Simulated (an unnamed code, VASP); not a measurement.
# BAs: VASP beside the unnamed code

Aim: how closely do two programs agree when they are given the same cell, functional and k mesh? The cell is taken from a series of runs on this material, whose earlier steps may have relaxed, scaled, displaced or heated it; both programs get it as it stands.

Calculated with the unnamed code; plane waves, with VASP 6.6.1 beside it; PBE.

## 1. The starting structure

The cell holds 2 atoms: 1 B and 1 As. Cell: a = 3.384 Å, b = 3.334 Å, c = 23.800 Å, α = 90.0°, β = 90.0°, γ = 120.5°. Vacuum lies along c.

Structure file:

```cif
data_structure
_symmetry_space_group_name_H-M 'P 1'
_symmetry_Int_Tables_number 1
_cell_length_a 3.3845
_cell_length_b 3.3338
_cell_length_c 23.8000
_cell_angle_alpha 90.000
_cell_angle_beta 90.000
_cell_angle_gamma 120.504
_cell_volume 231.37
loop_
_atom_site_label
_atom_site_type_symbol
_atom_site_fract_x
_atom_site_fract_y
_atom_site_fract_z
_atom_site_occupancy
B1 B 0.33239 0.66478 0.42017 1
As2 As 0.66761 0.33522 0.42017 1
```

## 2. The unnamed code: zone-centre phonons, PBE, pair 1

The unnamed code runs on its PAW soft_1 files.

Second derivatives magnify differences that forces hide, and they need a tight electronic threshold.

The input, input.yaml:

```yaml
crystal:
  lattice:
    - [3.3844683208, 0.0, 0.0]
    - [-1.6922341604, 2.8724148333, 0.0]
    - [0.0, 0.0, 23.8]
  atoms:
    - { symbol: B, position: [0.3323876468, 0.6647752936, 0.4201680672] }
    - { symbol: As, position: [0.6676123532, 0.3352247064, 0.4201680672] }
  periodic: [true, true, false]
kpoints:
  mp_grid: { grid: [9, 9, 1] }
hamiltonian:
  xc: pbe
  pseudopotentials: { kind: paw, paw: { folder: soft_1 } }
scf:
  occupations: { method: fixed }
output:
  eigenvalues: true
phonons:
  method: dfpt
```

Run with:

```sh
$ dft run input.yaml --threads 4 --pin off --max-ram 16384MiB --backend cpu --events-out ev --progress --plain --runs-dir out
```

Numbers of over 12 decimals in the logs are rounded to 6 here.

The program printed:

```text
Warning: crystal.symmetry: narrowed to the stabiliser of the run's FFT grids — unitary ops 4 → 2. A phonons.method: dfpt run fills in the rows of the dynamical matrix that it does not solve by its symmetry operations, which is exact only for operations that map its FFT grids onto themselves: filled in by any other, the frequencies could depend on the order in which like atoms are typed, or, by more than the grids' own error, on where the crystal sits among the grids' points. Excluded: 2 operations. The run can therefore solve more perturbations, solve them on more k-points, or both, and cost more. [rest of the remark cut]
Engine: dft, aarch64-unknown-linux-gnu
Pseudopotentials: kind: paw
Pseudopotential: B, paw, valence charge 3, recommended cutoff 420 eV (normal), soft_1/B.paw
Pseudopotential: As, paw, valence charge 15, recommended cutoff 420 eV (normal), soft_1/As.paw
Functional definition: PBE
  parameter kappa = 0.804
  parameter beta = 0.066725
  exchange = pbe_x(kappa = kappa, mu = beta*pi^2/3)
  correlation = pbe_c(beta = beta)
Crystal: 2 atoms, lattice volume = 231.374 Å³
Basis set: ecut = 420 eV, 4575 PW (Γ), exchange–correlation on 48×48×320 points (8 copies of the dense FFT grid, shifted against one another)
Bands: 13, of which v1, the nominal top of the filled ones, is band 9 counted from 1 (8 counted from 0)
Symmetry: 4 space group operations
k-points: 25 of 81 (irreducible under 2 space group operations, time reversal used)
Non-local potential: B, projectors of the file, l = 0: 2, l = 1: 2, l = 2: 1
Non-local potential: As, projectors of the file, l = 0: 2, l = 1: 2, l = 2: 3, l = 3: 1
PAW form: soft (Blöchl's): semilocal exchange-correlation on the pseudo side does not see the compensation charge
PAW one-centre angular grid: B, 110 points (default); XC on 64 Gauss nodes
PAW one-centre angular grid: As, 590 points (default); XC on 64 Gauss nodes
Initial density: superposition of atomic densities (neutral atoms: chi_scale 0, normalization atom)
Initial wavefunctions: pseudopotential atomic-orbital guess
Functional: x = pbe(κ = 0.804, μ = 0.219515), c = pbe(β = 0.066725)
SCF iter   1: F=—  HF=-5012.057469 eV  |F-HF|=—  |Δ(HF+E_count)|=         —  Δρ=2.78e-2  dr2=2.56e0  ethr=3.10e-3  ⟨swp⟩=5.8  Hψ=1929  notcnv=0  defer=40
preconditioner: auto → none  [insulator: Δε(μ)=0.277 eV  Ē_g=11.740 eV  n_scr=12 (ndim 8)  ℏωp=6.9 eV  f_vac=0.792  ε∞_Penn≈1.3]
SCF iter   2: F=—  HF=-5011.443574 eV  |F-HF|=—  |Δ(HF+E_count)|=   6.14e-1  Δρ=1.30e-2  dr2=4.38e-1  ethr=3.10e-3  ⟨swp⟩=4.2  Hψ=870  notcnv=0  defer=44
SCF iter   3: F=—  HF=-5011.337286 eV  |F-HF|=—  |Δ(HF+E_count)|=   1.06e-1  Δρ=5.16e-3  dr2=3.70e-2  ethr=2.43e-3  ⟨swp⟩=2.5  Hψ=635  notcnv=0  defer=47
SCF iter   4: F=—  HF=-5011.332413 eV  |F-HF|=—  |Δ(HF+E_count)|=   4.87e-3  Δρ=1.17e-3  dr2=1.99e-3  ethr=2.05e-4  ⟨swp⟩=3.5  Hψ=640  notcnv=0  defer=48
SCF iter   5: F=—  HF=-5011.332280 eV  |F-HF|=—  |Δ(HF+E_count)|=   1.33e-4  Δρ=2.04e-4  dr2=6.22e-5  ethr=1.11e-5  ⟨swp⟩=3.7  Hψ=755  notcnv=0  defer=49
SCF iter   6: F=—  HF=-5011.332296 eV  |F-HF|=—  |Δ(HF+E_count)|=   1.56e-5  Δρ=3.30e-5  dr2=1.26e-6  ethr=3.46e-7  ⟨swp⟩=2.8  Hψ=540  notcnv=0  defer=49
SCF iter   7: F=—  HF=-5011.332289 eV  |F-HF|=—  |Δ(HF+E_count)|=   6.93e-6  Δρ=6.73e-6  dr2=1.27e-7  ethr=6.98e-9  ⟨swp⟩=3.0  Hψ=593  notcnv=0  defer=48
SCF iter   8: F=—  HF=-5011.332289 eV  |F-HF|=—  |Δ(HF+E_count)|=   2.41e-8  Δρ=4.84e-7  dr2=4.30e-10  ethr=7.05e-10  ⟨swp⟩=3.0  Hψ=479  notcnv=0  defer=48
SCF iter   9: F=-5011.332289 eV  HF=-5011.332289 eV  |F-HF|=1.64e-11  |Δ(HF+E_count)|=  1.77e-10  Δρ=7.32e-8  dr2=6.44e-12  ethr=1.00e-12  ⟨swp⟩=18.2  Hψ=3324  notcnv=0
SCF 1 converged in 9 iterations: F = -5011.332289 eV  dr2 = 6.44e-12
  greatest PAW one-centre occupation: 0.999 electrons in one spin orbital (limit 2), on the As atom at site 1 (counted from 0), in its partial waves of l = 2
DFPT response loops at Γ: preconditioner auto → none (the input reference at scf.mixing.eps_inf says where Resta's filter doesn't serve); β = 0.50; Broyden in place of MSR1
SCF converged after 9 iterations
Free energy (F): -5011.332289 eV
Harris-Foulkes:  -5011.332289 eV  (|F-HF|=1.64e-11)
Internal energy: -5011.332289 eV  (E = F + TS)
E sigma→0 (E₀):  -5011.332289 eV
Fermi energy:    -4.863242 eV
--- Per-component energies (eV) ---
  E_band       = -491.541904
  E_kinetic    = 145.272211
  E_local      = -18237.769098  (includes V_loc(G=0)·N_el)
  E_nonlocal   = -384.073181
  E_hartree    = 9105.770566
  E_xc         = -102.082278
  E_vxc        = -110.801624  (∫ρ·V_xc dr)
  E_paw        = -2092.176598  (= ΣΔE_a)
  E_vpaw       = -115.711307  (= ΣTr[D̂ρ^β])
  E_aug_tail   = 0.000000  (compensation charges beyond the density's cutoff)
  E_ewald      = 6553.726090
  E_smearing   = -0.000000  (= −TS)
  E_closure    = -0.000000  (closes the sum)
  Σ components = -5011.332289   (vs F -5011.332289, Δ=0.00e0)
--- Band table (eV; the first three rows and the last of 25) ---
  k-point 0: bands = [... 5 lower, -18.8403, -8.9055, -6.4770, -6.2634, -1.2780 (-1.2782°), -0.7965 (-0.7966°), -0.2629, -0.0025]
  k-point 1: bands = [... 5 lower, -18.6615, -8.7035, -7.3048, -6.8565, -1.0784 (-1.0785°), -0.9065 (-0.9066°), -0.0455, 0.6974]
  k-point 2: bands = [... 5 lower, -18.1358, -9.3360, -8.1082, -7.6066, -1.5854, -0.3951 (-0.3952°), 0.3873, 0.7237]
  k-point 24: bands = [... 5 lower, -16.9603, -11.6762, -9.6317, -6.7021, -2.0863, 0.7319 (0.7319°), 1.2778, 2.0730]
  ° read free of the cell's end (the report's vacuum.weakly_bound_levels)
--- Phonons (Γ-DFPT): 6 representative perturbations + reference, on 25 of 81 k-points (Σ response iterations 23) ---
  ASR residual: 6.855e-5 → 0.000e0 eV/Å²; symmetrization residual: 2.336e-6 eV/Å²
  The last average, over the group as it would stand without the narrowing to the FFT grids, took up to 4.631e-7 eV/Å² of the zone centre's force constants
  ASR residual per site (eV/Å²): 6.73e-5 6.85e-5
  Γ frequencies (cm⁻¹): 0.00 0.00 0.00 176.51 831.82 842.22
  non-analytic LO–TO correction: not included (Born effective charges unavailable; polar crystals: no LO–TO splitting at Γ)
```

Run time: 11 s. Hardware: 4 threads of Arm Neoverse V2, shared host; peak memory 0.7 GiB.

Reading the cycles: dr2 is the Hartree energy of the density residual (eV), the measure of convergence; HF is the Harris–Foulkes estimate of the energy, which meets the free energy F at convergence.

(Part 1 of 3 ends here.)

[Lines on the potential files, build, host, timing and source positions are cut from VASP's logs without a mark.]

[Logs are printed without paths, hosts, clocks, repeated set-up lines and the standing remarks that a program may print on its own settings, such as how far it seeks lower states.]

[Hosts, paths, dates, database ids (printed as entryN), source tags and the programs' standing remarks are cut or masked in the printed files.]

[VASP runs that did not converge can be left out without a line of their own.]
